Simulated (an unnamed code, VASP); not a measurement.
## NbBr: VASP beside the unnamed code

```
Nb Br
1.0
     0.00000    2.74532    2.74532
     2.74532    0.00000    2.74532
     2.74532    2.74532    0.00000
Nb Br
1 1
Cartesian
  0.0000 0.0000 0.0000
  2.7453 2.7453 2.7453
```

The cell was built by a generator and needn't be a form met in nature.

Alike in both runs: task single point; functional r2SCAN; k mesh 6 × 6 × 6; no spin polarisation.

|  | VASP | unnamed code |
| --- | --- | --- |
| version | VASP 6.6.1 | unnamed code |
| potentials or method | VASP PAW PBE potentials, release 64 (Nb_sv, Br) | PAW plane waves |
| plane-wave cutoff (eV) | 520 | 500 |
| occupations | fermi-dirac, width 0.1 eV | fermi-dirac |
| valence electrons in the cell | 20 | 20 |

VASP gave:

```
gap on the k mesh at the Fermi level (eV) : none
pressure (GPa)                            : -4.5
```

Estimate the unnamed code's values.

gap on the k mesh at the Fermi level (eV): none; pressure (GPa): -4.4.

A gap of «none» marks a metal or a gap that the smearing closes.

Caveats: the PAW data sets were made with another functional, which shifts forces and pressure a little (VASP).
